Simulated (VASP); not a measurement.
These are PBE GGA, VASP's PBE PAW potentials (set 64) (plane waves; VASP) values and carry that method's errors.

VASP ran on this input.

### POSCAR
```
GeSi62
1
   10.9370747000     0.0000000000     0.0000000000
    0.0000000000    10.9370747000     0.0000000000
    0.0000000000     0.0000000000    10.9370747000
Si Ge
62 1
Direct
  0.5000282340   0.0002633839   0.0004305488
  0.6237757097   0.1270967032   0.1271346438
  0.7488591182   0.2510059994   0.0011531309
  0.8727078694   0.3762281392   0.1271129013
  0.7488494609   0.0012030780   0.2510317434
  0.8724959814   0.1272572635   0.3762123721
  0.9997940024   0.9998653000   0.0001248964
  0.1243413590   0.1256757128   0.1255931049
  0.2501088475   0.2503097316   0.0004260864
  0.3759405430   0.3747438021   0.1267605702
  0.5000955474   0.4997737660   0.0008121379
  0.6250309256   0.6241101544   0.1265488859
  0.7493384780   0.7498304805   0.0004077165
  0.8739527486   0.8754315801   0.1256822012
  0.2499589060   0.0004822278   0.2502900664
  0.3757819595   0.1266069388   0.3747484649
  0.5014209802   0.2536242101   0.2536997333
  0.7462707663   0.4987287229   0.2535712437
  0.8733792292   0.6240380483   0.3748197614
  0.5001461238   0.0006966703   0.4997091434
  0.6250443506   0.1265558322   0.6242207101
  0.7458043959   0.2538114176   0.4984599612
  0.8732000585   0.3747204234   0.6239471777
  0.7494934747   0.0004099024   0.7498341561
  0.8741117054   0.1256165832   0.8755575718
  0.9996725198   0.4998866092   0.0003487485
  0.1244368927   0.6250704003   0.1251419512
  0.2502286242   0.7497713071   0.9998706704
  0.3749942494   0.8753717103   0.1251989020
  0.9986297222   0.2509169810   0.2509745583
  0.1248460990   0.3752002685   0.3752472890
  0.2495739986   0.5001982951   0.2499400952
  0.3766844883   0.6231731263   0.3727564539
  0.4996998294   0.7502098002   0.2499447508
  0.6247661160   0.8749527194   0.3752287376
  0.9995788663   0.0002741796   0.4997036763
  0.1242779413   0.1250094397   0.6248764759
  0.2495689467   0.2498219040   0.5002981782
  0.3767237327   0.3728053510   0.6230978017
  0.6271429890   0.6232191070   0.6232136606
  0.7501079915   0.7501559764   0.5002931808
  0.8748607842   0.8755870729   0.6248260576
  0.2500247271   0.9999443447   0.7498057653
  0.3750744662   0.1250619586   0.8754052720
  0.4996446793   0.2500096358   0.7503554041
  0.6246890614   0.3753305476   0.8749860920
  0.7500467577   0.5003040653   0.7502336952
  0.8747722873   0.6249276781   0.8756036158
  0.9992819292   0.7499727094   0.2504123814
  0.1254863226   0.8744689341   0.3751472450
  0.9992963434   0.4998361850   0.4998940569
  0.1256378374   0.6245461607   0.6246639984
  0.2513957111   0.7486519949   0.4993456372
  0.3756025415   0.8745082443   0.6245114398
  0.9993947123   0.2503287223   0.7498662466
  0.1254312723   0.3751897152   0.8745263572
  0.2514260293   0.4992724943   0.7486593825
  0.3755041755   0.6244616274   0.8744285515
  0.5007041806   0.7485501963   0.7485772716
  0.6246145795   0.8745809867   0.8744795875
  0.9999250018   0.7498151708   0.7498305461
  0.1251162290   0.8746939024   0.8747681383
  0.5157545895   0.4842344063   0.4841271978
```

**KPOINTS**
```
Automatic mesh
0
gamma
  1 1 1
0 0 0
```

**INCAR**
```
# general
SYSTEM     = GeSi62
PREC       = Normal
ENCUT      = 400
LREAL      = Auto
LASPH      = T
ISYM       = 0
NELECT     = 253.0

# electronic loop
EDIFF      = 1E-6
NELM       = 100
NELMIN     = 4
ALGO       = Fast
LMAXMIX    = 4

# smearing
ISMEAR     = 0
SIGMA      = 0.05

# functional
GGA        = PE

# spin
ISPIN      = 2
MAGMOM     = 63*0.0476
NUPDOWN    = 3

# output
LWAVE      = T
LCHARG     = F
LORBIT     = 11

# other
LHYPERFINE = T
```

POTCAR, in this order: Si Ge (PBE.64 set). Program: vasp_gam. Read from the step before: WAVECAR.

Output of the run:

File OSZICAR:
```
       N       E                     dE             d eps       ncg     rms          rms(c)
DAV:   1    -0.325454334223E+03   -0.32545E+03   -0.15537E-05   848   0.859E-03    0.319E-03
RMM:   2    -0.325454334012E+03    0.21088E-06   -0.17768E-06   401   0.253E-03    0.154E-03
RMM:   3    -0.325454334001E+03    0.11045E-07   -0.63810E-07   435   0.132E-03    0.970E-04
RMM:   4    -0.325454334019E+03   -0.17859E-07   -0.12614E-07   296   0.697E-04
   1 F= -.32545433E+03 E0= -.32545429E+03  d E =-.865124E-04  mag=     3.0000
```

### OUTCAR
```
------------------------ aborting loop because EDIFF is reached ----------------------------------------
  FORCE on cell =-STRESS in cart. coord.  units (eV):
  Direction    XX          YY          ZZ          XY          YZ          ZX
  --------------------------------------------------------------------------------------
  Total       11.6284432     11.6788523     11.6722047      1.6798034     -1.6710683      1.5989390
  in kB       14.2406111     14.3023438     14.2942029      2.0571479     -2.0464506      1.9581184
  external PRESSURE =      14.2790526 kB  Pullay stress =       0.0000000 kB
  volume of cell :     1308.29
      direct lattice vectors                 reciprocal lattice vectors
    10.937074700  0.000000000  0.000000000     0.091432127  0.000000000  0.000000000
     0.000000000 10.937074700  0.000000000     0.000000000  0.091432127  0.000000000
     0.000000000  0.000000000 10.937074700     0.000000000  0.000000000  0.091432127
 POSITION                                       TOTAL-FORCE (eV/Angst)
 -----------------------------------------------------------------------------------
      5.46885      0.00288      0.00471         0.004531      0.002863     -0.001653
      6.82228      1.39007      1.39048         0.006453      0.018927      0.014663
      8.19033      2.74527      0.01261         0.017715     -0.014160      0.001449
      9.54487      4.11484      1.39024        -0.006304     -0.017636      0.012939
      8.19022      0.01316      2.74555         0.018080     -0.003483     -0.019845
      9.54255      1.39182      4.11466         0.003344      0.007153     -0.010092
     10.93482     10.93560      0.00137        -0.013362      0.006419     -0.000522
      1.35993      1.37452      1.37362        -0.000493     -0.001369      0.005235
      2.73546      2.73766      0.00466        -0.003056      0.008002      0.006084
      4.11169      4.09860      1.38639        -0.023094     -0.003296     -0.015593
      5.46958      5.46606      0.00888        -0.000182     -0.000913     -0.004007
      6.83601      6.82594      1.38407         0.009020      0.004799      0.003121
      8.19557      8.20095      0.00446         0.006687      0.010530      0.001941
      9.55849      9.57466      1.37460         0.003918     -0.001225      0.009182
      2.73382      0.00527      2.73744         0.004905     -0.001005      0.004958
      4.10996      1.38471      4.09865        -0.006432     -0.004067     -0.004267
      5.48408      2.77391      2.77473        -0.008916     -0.014214     -0.005687
      8.16202      5.45463      2.77333         0.011591      0.006374     -0.010344
      9.55221      6.82515      4.09943         0.002853      0.005621     -0.002828
      5.47014      0.00762      5.46536         0.002009      0.010658      0.008256
      6.83616      1.38415      6.82715         0.000878      0.007127     -0.005343
      8.15692      2.77595      5.45169         0.016148     -0.009769      0.016631
      9.55025      4.09835      6.82416         0.003049      0.000684      0.010597
      8.19727      0.00448      8.20099         0.005817      0.004566      0.009178
      9.56023      1.37388      9.57604         0.007735      0.003533     -0.007902
     10.93349      5.46730      0.00381        -0.006498     -0.010264      0.005491
      1.36098      6.83644      1.36869        -0.015551     -0.003815      0.003004
      2.73677      8.20030     10.93566        -0.023651      0.016322     -0.001460
      4.10134      9.57401      1.36931        -0.002453      0.013552     -0.006316
     10.92209      2.74430      2.74493        -0.001793     -0.010310     -0.017973
      1.36545      4.10359      4.10411         0.000466     -0.010396     -0.004835
      2.72961      5.47071      2.73361        -0.001925      0.013909     -0.011276
      4.11983      6.81569      4.07687         0.011685     -0.015067      0.015123
      5.46525      8.20510      2.73366        -0.010884      0.011619     -0.004190
      6.83311      9.56942      4.10390         0.001714     -0.002960      0.000497
     10.93247      0.00300      5.46530        -0.007842      0.011912     -0.012739
      1.35924      1.36724      6.83432        -0.001885      0.005752      0.008152
      2.72955      2.73232      5.47180        -0.002969     -0.001165      0.002583
      4.12026      4.07740      6.81487         0.016016      0.008140     -0.010573
      6.85911      6.81619      6.81613        -0.009031     -0.019653     -0.020434
      8.20399      8.20451      5.47174         0.002146      0.021718      0.003849
      9.56842      9.57636      6.83377        -0.004795     -0.003455      0.008675
      2.73454     10.93647      8.20068        -0.002257     -0.012362      0.009148
      4.10222      1.36781      9.57437        -0.010845      0.000547      0.018166
      5.46465      2.73437      8.20669        -0.006256     -0.012868     -0.006061
      6.83227      4.10502      9.56979         0.002103     -0.003245      0.004918
      8.20332      5.47186      8.20536         0.009892      0.001821      0.009795
      9.56745      6.83488      9.57654         0.003325      0.003084      0.000098
     10.92922      8.20251      2.73878         0.014872     -0.003327     -0.004225
      1.37245      9.56413      4.10301        -0.002245     -0.003318     -0.013114
     10.92938      5.46675      5.46738        -0.007251     -0.002483      0.001628
      1.37411      6.83071      6.83200        -0.013907     -0.004829     -0.010380
      2.74953      8.18806      5.46138         0.008535     -0.008266     -0.001060
      4.10799      9.56456      6.83033        -0.017519     -0.002334     -0.000471
     10.93045      2.73786      8.20134        -0.004479      0.003573      0.007227
      1.37185      4.10348      9.56476         0.004337     -0.014902     -0.007587
      2.74987      5.46058      8.18814         0.002143     -0.005790     -0.010449
      4.10692      6.82978      9.56369         0.001765     -0.002946      0.003738
      5.47624      8.18695      8.18725        -0.004608      0.000954     -0.003275
      6.83146      9.56536      9.56425         0.015002     -0.013183     -0.002310
     10.93625      8.20078      8.20095         0.008387      0.013062      0.012370
      1.36841      9.56659      9.56740        -0.004590      0.013997      0.012864
      5.64085      5.29611      5.29494        -0.002047      0.000857      0.005253
 -----------------------------------------------------------------------------------
    total drift:                                0.015993     -0.009193     -0.011835
  FREE ENERGIE OF THE ION-ELECTRON SYSTEM (eV)
  ---------------------------------------------------
  free  energy   TOTEN  =      -325.4543340190 eV

  energy  without entropy=     -325.4542475065  energy(sigma->0) =     -325.45429076

 total charge

# of ion       s       p       d       tot
------------------------------------------
    1        0.745   0.937   0.000   1.682
    2        0.740   0.938   0.000   1.677
    3        0.740   0.947   0.000   1.686
    4        0.740   0.937   0.000   1.677
    5        0.740   0.947   0.000   1.687
    6        0.740   0.937   0.000   1.677
    7        0.740   0.943   0.000   1.683
    8        0.738   0.946   0.000   1.684
    9        0.744   0.937   0.000   1.681
   10        0.740   0.942   0.000   1.681
   11        0.740   0.948   0.000   1.688
   12        0.740   0.942   0.000   1.682
   13        0.744   0.938   0.000   1.682
   14        0.738   0.946   0.000   1.684
   15        0.744   0.938   0.000   1.681
   16        0.740   0.942   0.000   1.681
   17        0.787   0.861   0.000   1.648
   18        0.787   0.861   0.000   1.648
   19        0.740   0.942   0.000   1.682
   20        0.740   0.947   0.000   1.687
   21        0.740   0.942   0.000   1.681
...
```
(Selected blocks of OUTCAR.)

### OUTCAR
```
 val. band max:        5.9679150090   @ k =   0.0000   0.0000   0.0000

 cond. band min:       6.1400480951   @ k =   0.0000   0.0000   0.0000


 Fermi energy:         6.0946302097

 spin component 1

 k-point     1 :       0.0000    0.0000    0.0000
  band No.  band energies     occupation
      1      -6.3370      1.00000
      2      -5.3104      1.00000
      3      -5.3097      1.00000
      4      -5.2943      1.00000
      5      -5.2936      1.00000
      6      -5.2796      1.00000
      7      -5.1587      1.00000
      8      -4.3767      1.00000
      9      -4.3763      1.00000
     10      -4.3653      1.00000
     11      -4.3642      1.00000
     12      -4.3626      1.00000
     13      -4.3612      1.00000
     14      -4.3530      1.00000
     15      -4.3520      1.00000
     16      -4.3249      1.00000
     17      -4.3226      1.00000
     18      -4.3224      1.00000
     19      -4.2265      1.00000
     20      -4.0694      1.00000
     21      -4.0587      1.00000
     22      -4.0576      1.00000
     23      -3.5083      1.00000
     24      -2.3019      1.00000
     25      -2.2965      1.00000
     26      -2.2963      1.00000
     27      -2.2944      1.00000
     28      -2.2845      1.00000
     29      -2.2840      1.00000
     30      -2.1494      1.00000
     31      -2.1487      1.00000
     32      -2.1478      1.00000
     33      -2.1392      1.00000
     34      -2.1382      1.00000
     35      -2.1380      1.00000
     36      -2.1330      1.00000
     37      -2.1017      1.00000
     38      -2.1008      1.00000
     39      -2.0311      1.00000
     40      -2.0304      1.00000
     41      -1.5252      1.00000
     42      -1.4024      1.00000
     43      -1.3719      1.00000
     44      -1.3713      1.00000
     45      -0.8508      1.00000
     46       0.0084      1.00000
     47       0.0089      1.00000
     48       0.0101      1.00000
     49       0.0118      1.00000
...
```

The cell is charged, with a uniform compensating background.  The supercell is sampled at Γ alone, which is coarse: total energies, pressure and levels can be off, energies of defects by several tenths of an eV.

The cell is a supercell with a defect, built from Si (diamond): Ge_Si-vac_Si, charge -1. Its total moment is held at 3 μB (NUPDOWN = 3), a high-spin state that needn't be the ground state; a low-spin run with 1 μB would have to be compared.
